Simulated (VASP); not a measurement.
These are HSE06 screened hybrid, VASP's PBE PAW potentials (set 64) (plane waves; VASP) values and carry that method's errors.

VASP input:

INCAR:
```
! general
SYSTEM    =  Ge64H
PREC      =  Normal
ENCUT     =  400
LREAL     =  Auto
LASPH     =  T
ISYM      =  0

! electronic loop
EDIFF     =  1E-5
NELM      =  50
NELMIN    =  4
ALGO      =  Normal
LMAXMIX   =  4

! smearing
ISMEAR    =  0
SIGMA     =  0.05

! functional
GGA       =  PE
LHFCALC   =  T
AEXX      =  0.25
HFSCREEN  =  0.2
PRECFOCK  =  Fast

! spin
ISPIN     =  2
MAGMOM    =  65*0.0154
NUPDOWN   =  1

! ions
ISIF      =  0

! output
LWAVE     =  F
LCHARG    =  F
LORBIT    =  10
```

**KPOINTS**
```
Automatic
0
gamma
 1 1 1
```

POSCAR:
```
Ge64H
1
   11.5673955220     0.0000000000     0.0000000000
    0.0000000000    11.5673955220     0.0000000000
    0.0000000000     0.0000000000    11.5673955220
Ge H
64 1
Direct
  0.5023830075   0.0004348790   0.0000489076
  0.6231606816   0.1285898539   0.1299395349
  0.7509044766   0.2496442500   0.9997164072
  0.8772138728   0.3755553746   0.1234811902
  0.7471295340   0.0020196060   0.2503113764
  0.8750893973   0.1220027559   0.3781101265
  0.9994244886   0.0015512750   0.0002792115
  0.1262064734   0.1242858329   0.1281303249
  0.2496335895   0.2488375158   0.9997246723
  0.3734884782   0.3756814406   0.1268275234
  0.5006098158   0.5003517973   0.0001323900
  0.6256504687   0.6240958111   0.1275595145
  0.7484529093   0.7500710234   0.9998715265
  0.8727980502   0.8770753355   0.1261557530
  0.2496068321   0.9951549067   0.2469458320
  0.3762804201   0.1171733174   0.3725247517
  0.4937775141   0.2546211269   0.2536304527
  0.6268354360   0.3736975600   0.3751933142
  0.7517850350   0.5007501567   0.2483441722
  0.8770298166   0.6253206303   0.3764817627
  0.5005208702   0.9986623094   0.5002561146
  0.6253716017   0.1249853442   0.6265386844
  0.7504254728   0.2501498302   0.5009501470
  0.8779974077   0.3727711745   0.6279132195
  0.7494836920   0.0009559672   0.7487266473
  0.8758287105   0.1239513895   0.8760292900
  0.9966681849   0.5046700215   0.9951872998
  0.1207343833   0.6300406239   0.1215224670
  0.2482075857   0.7521215946   0.9947077594
  0.3773797481   0.8712813649   0.1224199879
  0.9969711451   0.2496674917   0.2494817215
  0.1244096051   0.3776869564   0.3705202863
  0.2442325278   0.5032783475   0.2418323888
  0.3718290169   0.6201774778   0.3723188699
  0.4987111807   0.7491506734   0.2507362703
  0.6268023718   0.8728498665   0.3770141252
  0.0005553137   0.0009592850   0.5024684780
  0.1323248971   0.1312618695   0.6190831847
  0.2678969703   0.2670863876   0.4801410546
  0.3773850143   0.3752282868   0.6302520813
  0.4945844759   0.4947528718   0.4937485673
  0.6204986283   0.6216653646   0.6228641665
  0.7492788256   0.7487229009   0.5017158575
  0.8749197455   0.8739689935   0.6260979506
  0.2502972497   0.0027064153   0.7451563797
  0.3763136491   0.1213557725   0.8769568026
  0.5005415689   0.2496951167   0.7531153823
  0.6284598317   0.3742497519   0.8767473425
  0.7478585800   0.4995230714   0.7450207391
  0.8725184932   0.6257433116   0.8716366140
  0.9960424804   0.7543847798   0.2482251788
  0.1238798529   0.8731195180   0.3767921421
  0.0006118651   0.5003318128   0.5000433759
  0.1261602511   0.6244403801   0.6275684259
  0.2495239026   0.7484451194   0.4988089013
  0.3756173802   0.8732638874   0.6259697132
  0.0016409543   0.2476510576   0.7495001137
  0.1237748526   0.3736348491   0.8779144530
  0.2485871844   0.4999770509   0.7515843569
  0.3761125093   0.6243770916   0.8758060547
  0.4999040415   0.7508788224   0.7486353372
  0.6261183292   0.8742026358   0.8758870432
  0.0002421354   0.7527642552   0.7485784857
  0.1254515545   0.8776477946   0.8741459180
  0.3690896617   0.3549866642   0.4020668765
```

POTCAR, in this order: Ge H (PBE.64 set). Program: vasp_gam. Read from the step before: WAVECAR.

What VASP printed:

### OUTCAR
```
 ion  position               nearest neighbor table
   1  0.502  0.000  0.000-  46 2.47  62 2.50  30 2.52   2 2.53
   2  0.623  0.129  0.130-   5 2.48   1 2.53  17 2.53   3 2.53
   3  0.751  0.250  1.000-  48 2.47  26 2.50   4 2.51   2 2.53
   4  0.877  0.376  0.123-  31 2.48  19 2.51   3 2.51  27 2.52
   5  0.747  0.002  0.250-   2 2.48  14 2.50   6 2.51  36 2.51
   6  0.875  0.122  0.378-  37 2.48  23 2.51   5 2.51  31 2.53
   7  0.999  0.002  0.000-  26 2.47  64 2.51  14 2.52   8 2.52
   8  0.126  0.124  0.128-  15 2.48  31 2.51   9 2.51   7 2.52
   9  0.250  0.249  1.000-  58 2.49   8 2.51  46 2.52  10 2.52
  10  0.373  0.376  0.127-  17 2.46  33 2.49   9 2.52  11 2.53
  11  0.501  0.500  0.000-  60 2.49  12 2.51  48 2.52  10 2.53
  12  0.626  0.624  0.128-  19 2.47  35 2.51  11 2.51  13 2.51
  13  0.748  0.750  1.000-  62 2.47  12 2.51  50 2.52  14 2.52
  14  0.873  0.877  0.126-  51 2.46   5 2.50   7 2.52  13 2.52
  15  0.250  0.995  0.247-   8 2.48  16 2.50  30 2.51  52 2.52
  16  0.376  0.117  0.373-  21 2.48  39 2.48  15 2.50  17 2.50
  17  0.494  0.255  0.254-  10 2.46  18 2.50  16 2.50   2 2.53
  18  0.627  0.374  0.375-  41 2.49  23 2.49  17 2.50  19 2.53
  19  0.752  0.501  0.248-  12 2.47   4 2.51  20 2.52  18 2.53
  20  0.877  0.625  0.376-  53 2.49  43 2.51  51 2.51  19 2.52
  21  0.501  0.999  0.500-  16 2.48  36 2.51  56 2.51  22 2.52
  22  0.625  0.125  0.627-  25 2.47  23 2.51  47 2.51  21 2.52
  23  0.750  0.250  0.501-  18 2.49   6 2.51  22 2.51  24 2.52
  24  0.878  0.373  0.628-  57 2.47  49 2.50  23 2.52  53 2.53
  25  0.749  0.001  0.749-  22 2.47  44 2.51  26 2.52  62 2.52
  26  0.876  0.124  0.876-   7 2.47   3 2.50  57 2.51  25 2.52
  27  0.997  0.505  0.995-  50 2.46  28 2.51  58 2.51   4 2.52
  28  0.121  0.630  0.122-  33 2.48  51 2.51  27 2.51  29 2.51
  29  0.248  0.752  0.995-  64 2.46  60 2.50  30 2.51  28 2.51
  30  0.377  0.871  0.122-  35 2.48  15 2.51  29 2.51   1 2.52
  31  0.997  0.250  0.249-   4 2.48   8 2.51  32 2.52   6 2.53
  32  0.124  0.378  0.371-  39 2.45  33 2.50  53 2.51  31 2.52
  33  0.244  0.503  0.242-  28 2.48  10 2.49  32 2.50  34 2.51
  34  0.372  0.620  0.372-  41 2.47  33 2.51  55 2.52  35 2.52
  35  0.499  0.749  0.251-  30 2.48  12 2.51  34 2.52  36 2.53
  36  0.627  0.873  0.377-  43 2.48  21 2.51   5 2.51  35 2.53
  37  0.001  0.001  0.502-   6 2.48  44 2.51  52 2.52  38 2.53
  38  0.132  0.131  0.619-  45 2.49  57 2.52  37 2.53  39 2.74
  39  0.268  0.267  0.480-  65 1.79  32 2.45  16 2.48  40 2.49  38 2.74
...
```

File OSZICAR:
```
       N       E                     dE             d eps       ncg     rms          rms(c)
DAV:   1    -0.335728641690E+03   -0.33573E+03   -0.22740E+01   648   0.115E+01    0.687E+00
DAV:   2    -0.336047574562E+03   -0.31893E+00   -0.53182E-01   682   0.111E+00    0.451E+00
DAV:   3    -0.336010345342E+03    0.37229E-01   -0.42911E-02   688   0.347E-01    0.265E+00
DAV:   4    -0.335993942555E+03    0.16403E-01   -0.11749E-02   720   0.194E-01    0.152E+00
DAV:   5    -0.335990660401E+03    0.32822E-02   -0.48133E-03   712   0.122E-01    0.879E-01
DAV:   6    -0.335993006262E+03   -0.23459E-02   -0.34642E-03   728   0.970E-02    0.531E-01
DAV:   7    -0.335997730495E+03   -0.47242E-02   -0.33843E-03   712   0.919E-02    0.350E-01
DAV:   8    -0.336003254689E+03   -0.55242E-02   -0.31213E-03   726   0.874E-02    0.256E-01
DAV:   9    -0.336008582637E+03   -0.53279E-02   -0.26333E-03   724   0.807E-02    0.202E-01
DAV:  10    -0.336013156927E+03   -0.45743E-02   -0.21446E-03   724   0.728E-02    0.169E-01
DAV:  11    -0.336016813123E+03   -0.36562E-02   -0.18022E-03   716   0.655E-02    0.147E-01
DAV:  12    -0.336019620015E+03   -0.28069E-02   -0.16328E-03   724   0.593E-02    0.131E-01
DAV:  13    -0.336021730660E+03   -0.21106E-02   -0.15387E-03   716   0.540E-02    0.119E-01
DAV:  14    -0.336023302219E+03   -0.15716E-02   -0.14562E-03   700   0.490E-02    0.107E-01
DAV:  15    -0.336024466693E+03   -0.11645E-02   -0.13418E-03   716   0.440E-02    0.963E-02
DAV:  16    -0.336025325606E+03   -0.85891E-03   -0.11972E-03   708   0.393E-02    0.859E-02
DAV:  17    -0.336025956116E+03   -0.63051E-03   -0.10397E-03   716   0.347E-02    0.760E-02
DAV:  18    -0.336026416506E+03   -0.46039E-03   -0.87985E-04   710   0.304E-02    0.667E-02
DAV:  19    -0.336026750693E+03   -0.33419E-03   -0.72696E-04   694   0.265E-02    0.581E-02
DAV:  20    -0.336026991967E+03   -0.24127E-03   -0.59074E-04   684   0.229E-02    0.502E-02
DAV:  21    -0.336027165404E+03   -0.17344E-03   -0.47198E-04   684   0.197E-02    0.432E-02
DAV:  22    -0.336027289764E+03   -0.12436E-03   -0.37319E-04   692   0.168E-02    0.369E-02
DAV:  23    -0.336027378935E+03   -0.89171E-04   -0.29226E-04   676   0.143E-02    0.315E-02
DAV:  24    -0.336027443042E+03   -0.64107E-04   -0.22749E-04   652   0.122E-02    0.267E-02
DAV:  25    -0.336027489332E+03   -0.46290E-04   -0.17613E-04   556   0.105E-02    0.226E-02
DAV:  26    -0.336027523075E+03   -0.33743E-04   -0.13760E-04   510   0.915E-03    0.192E-02
DAV:  27    -0.336027548088E+03   -0.25013E-04   -0.10698E-04   444   0.786E-03    0.162E-02
DAV:  28    -0.336027566985E+03   -0.18896E-04   -0.84271E-05   436   0.680E-03    0.138E-02
DAV:  29    -0.336027581514E+03   -0.14529E-04   -0.65483E-05   406   0.589E-03    0.117E-02
DAV:  30    -0.336027592865E+03   -0.11351E-04   -0.51894E-05   388   0.517E-03    0.998E-03
DAV:  31    -0.336027601945E+03   -0.90804E-05   -0.41132E-05   380   0.455E-03
   1 F= -.33602760E+03 E0= -.33602744E+03  d E =-.317247E-03  mag=     1.0000
```

OUTCAR:
```
------------------------ aborting loop because EDIFF is reached ----------------------------------------
  volume of cell :     1547.77
      direct lattice vectors                 reciprocal lattice vectors
    11.567395522  0.000000000  0.000000000     0.086449884  0.000000000  0.000000000
     0.000000000 11.567395522  0.000000000     0.000000000  0.086449884  0.000000000
     0.000000000  0.000000000 11.567395522     0.000000000  0.000000000  0.086449884
 POSITION                                       TOTAL-FORCE (eV/Angst)
 -----------------------------------------------------------------------------------
      5.81126      0.00503      0.00057         0.226002      0.000349      0.044962
      7.20835      1.48745      1.50306        -0.243748      0.010812     -0.175600
      8.68601      2.88773     11.56412         0.231875     -0.054504     -0.018637
     10.14708      4.34420      1.42836        -0.308415      0.006290      0.022672
      8.64234      0.02336      2.89545         0.267158     -0.068968     -0.011506
     10.12251      1.41125      4.37375        -0.211922      0.091150     -0.038350
     11.56074      0.01794      0.00323         0.262159     -0.045390     -0.031262
      1.45988      1.43766      1.48213        -0.276060      0.012703     -0.094337
      2.88761      2.87840     11.56421         0.235218     -0.002348      0.045988
      4.32029      4.34566      1.46706        -0.257818      0.012172     -0.150321
      5.79075      5.78777      0.00153         0.199008     -0.071272     -0.028816
      7.23715      7.21916      1.47553        -0.238883      0.060195     -0.037397
      8.65765      8.67637     11.56591         0.279108     -0.004988     -0.066644
     10.09600     10.14548      1.45929        -0.285369      0.032255     -0.058338
      2.88730     11.51135      2.85652         0.194765     -0.066250      0.061626
      4.35258      1.35539      4.30914        -0.156693      0.064318     -0.000015
      5.71172      2.94530      2.93384         0.394116     -0.195103     -0.058066
      7.25085      4.32271      4.34001        -0.282848      0.019856      0.068368
      8.69619      5.79238      2.87270         0.203771     -0.075112      0.096309
     10.14495      7.23333      4.35491        -0.341045      0.013841      0.040729
      5.78972     11.55192      5.78666         0.235658     -0.093605     -0.016129
      7.23392      1.44575      7.24742        -0.284071      0.066389     -0.009323
      8.68047      2.89358      5.79469         0.244507     -0.040218     -0.048775
     10.15614      4.31199      7.26332        -0.299394      0.084336     -0.102455
      8.66957      0.01106      8.66082         0.269709     -0.100556      0.062283
     10.13106      1.43379     10.13338        -0.277543      0.025804      0.020500
     11.52886      5.83772     11.51173         0.314111     -0.195543      0.088499
      1.39658      7.28793      1.40570        -0.203828     -0.010218     -0.001309
      2.87112      8.70009     11.50618         0.324279     -0.033493      0.061426
      4.36530     10.07846      1.41608        -0.321721      0.085971      0.065340
     11.53236      2.88800      2.88585         0.300945     -0.018509      0.040880
      1.43910      4.36885      4.28595        -0.402156      0.020343      0.080345
      2.82513      5.82162      2.79737         0.315741     -0.025192      0.170207
      4.30109      7.17384      4.30676        -0.235501      0.099661      0.081748
      5.76879      8.66572      2.90037         0.251823     -0.054941     -0.025352
      7.25047     10.09660      4.36107        -0.266338      0.017392      0.026966
      0.00642      0.01110      5.81225         0.289250     -0.039543     -0.153048
      1.53065      1.51836      7.16118        -0.322995     -0.076833      0.137266
      3.09887      3.08949      5.55398         0.582422      0.316774     -0.348944
      4.36536      4.34041      7.29038        -0.236795      0.051366      0.167092
      5.72105      5.72300      5.71138         0.285266      0.103656      0.101488
      7.17755      7.19105      7.20492        -0.143579      0.052235     -0.027375
      8.66720      8.66077      5.80355         0.261508     -0.003276     -0.128009
     10.12054     10.10955      7.24232        -0.236857      0.104504     -0.013096
      2.89529      0.03131      8.61952         0.127487     -0.045513      0.091749
      4.35297      1.40377     10.14411        -0.246551      0.074619     -0.032159
      5.78996      2.88832      8.71158         0.208912     -0.048644     -0.030756
      7.26964      4.32909     10.14168        -0.294274      0.076080      0.032933
      8.65078      5.77818      8.61795         0.265287      0.056473      0.138980
     10.09277      7.23822     10.08257        -0.245435      0.026477      0.040603
     11.52162      8.72627      2.87132         0.341594     -0.180682      0.069062
      1.43297     10.09972      4.35850        -0.246682      0.122275      0.019756
      0.00708      5.78754      5.78420         0.204766     -0.039331     -0.029690
      1.45935      7.22315      7.25933        -0.232243      0.044616     -0.085455
      2.88634      8.65756      5.76992         0.224702     -0.062918     -0.027689
      4.34491     10.10139      7.24084        -0.239004      0.041804     -0.032612
      0.01898      2.86468      8.66976         0.288141      0.033853     -0.033984
      1.43175      4.32198     10.15518        -0.243296      0.081846     -0.066696
      2.87551      5.78343      8.69387         0.263645     -0.082991      0.078020
      4.35064      7.22242     10.13080        -0.229103      0.063337      0.010288
      5.78259      8.68571      8.65976         0.244299     -0.128014      0.056694
      7.24256     10.11225     10.13173        -0.275374      0.064782     -0.018755
      0.00280      8.70752      8.65910         0.169524     -0.109774      0.063281
      1.45115     10.15210     10.11159        -0.225404      0.045412      0.000387
      4.26941      4.10627      4.65087        -0.195808     -0.110216     -0.085547
 -----------------------------------------------------------------------------------
    total drift:                                0.011305     -0.038091      0.019816
  FREE ENERGIE OF THE ION-ELECTRON SYSTEM (eV)
  ---------------------------------------------------
  free  energy   TOTEN  =      -336.0276019452 eV

  energy  without entropy=     -336.0272846979  energy(sigma->0) =     -336.02744332

  exchange ACFDT corr.  =         0.00000000  see jH, gK, PRB 81, 115126

 total charge

# of ion       s       p       d       tot
------------------------------------------
    1        1.126   1.251   0.058   2.435
    2        1.143   1.233   0.055   2.430
    3        1.124   1.254   0.058   2.436
    4        1.127   1.250   0.058   2.435
    5        1.128   1.254   0.058   2.440
    6        1.125   1.252   0.058   2.435
    7        1.126   1.253   0.057   2.436
    8        1.124   1.252   0.057   2.434
    9        1.125   1.248   0.057   2.430
   10        1.125   1.252   0.059   2.437
   11        1.126   1.244   0.056   2.426
   12        1.125   1.257   0.058   2.440
   13        1.125   1.251   0.057   2.434
   14        1.127   1.254   0.059   2.440
   15        1.127   1.254   0.057   2.438
   16        1.137   1.251   0.061   2.450
   17        1.133   1.237   0.065   2.435
   18        1.128   1.247   0.059   2.434
   19        1.127   1.247   0.057   2.431
   20        1.127   1.245   0.057   2.429
   21        1.126   1.255   0.058   2.439
   22        1.124   1.255   0.058   2.437
   23        1.125   1.252   0.057   2.434
...
```
(Selected blocks of OUTCAR.)

### OUTCAR
```
 val. band max:        2.9387864009   @ k =   0.0000   0.0000   0.0000

 cond. band min:       3.1569870928   @ k =   0.0000   0.0000   0.0000


 Fermi energy:         3.0510961464

 spin component 1

 k-point     1 :       0.0000    0.0000    0.0000
  band No.  band energies     occupation
      1     -10.6794      1.00000
      2      -9.7561      1.00000
      3      -9.6293      1.00000
      4      -9.6157      1.00000
      5      -9.6115      1.00000
      6      -9.5968      1.00000
      7      -9.5604      1.00000
      8      -8.8641      1.00000
      9      -8.7624      1.00000
     10      -8.7424      1.00000
     11      -8.7325      1.00000
     12      -8.7196      1.00000
     13      -8.7155      1.00000
     14      -8.7109      1.00000
     15      -8.7042      1.00000
     16      -8.6941      1.00000
     17      -8.6855      1.00000
     18      -8.6656      1.00000
     19      -8.6143      1.00000
     20      -8.5542      1.00000
     21      -8.5356      1.00000
     22      -8.5042      1.00000
     23      -8.4376      1.00000
     24      -6.7127      1.00000
     25      -6.6792      1.00000
     26      -6.6614      1.00000
     27      -6.6150      1.00000
     28      -6.5870      1.00000
     29      -6.5845      1.00000
     30      -6.5814      1.00000
     31      -6.5706      1.00000
     32      -6.5667      1.00000
     33      -6.5547      1.00000
     34      -6.5416      1.00000
     35      -6.5117      1.00000
     36      -6.4816      1.00000
     37      -6.4717      1.00000
     38      -6.4655      1.00000
     39      -6.4362      1.00000
     40      -6.4299      1.00000
     41      -6.3312      1.00000
     42      -5.3351      1.00000
     43      -5.1465      1.00000
     44      -5.0554      1.00000
     45      -5.0348      1.00000
     46      -4.2661      1.00000
     47      -4.1563      1.00000
     48      -4.1466      1.00000
     49      -4.1344      1.00000
...
```

This is a single-point run at fixed positions: the electronic loop converged, but the atoms aren't relaxed at this level, and forces of up to 0.75 eV/Å remain. The supercell is sampled at Γ alone, which is coarse: total energies, pressure and levels can be off, energies of defects by several tenths of an eV.

The cell is a supercell with a defect, built from Ge (diamond): H_i. The cell's shape comes from a PBE relaxation.
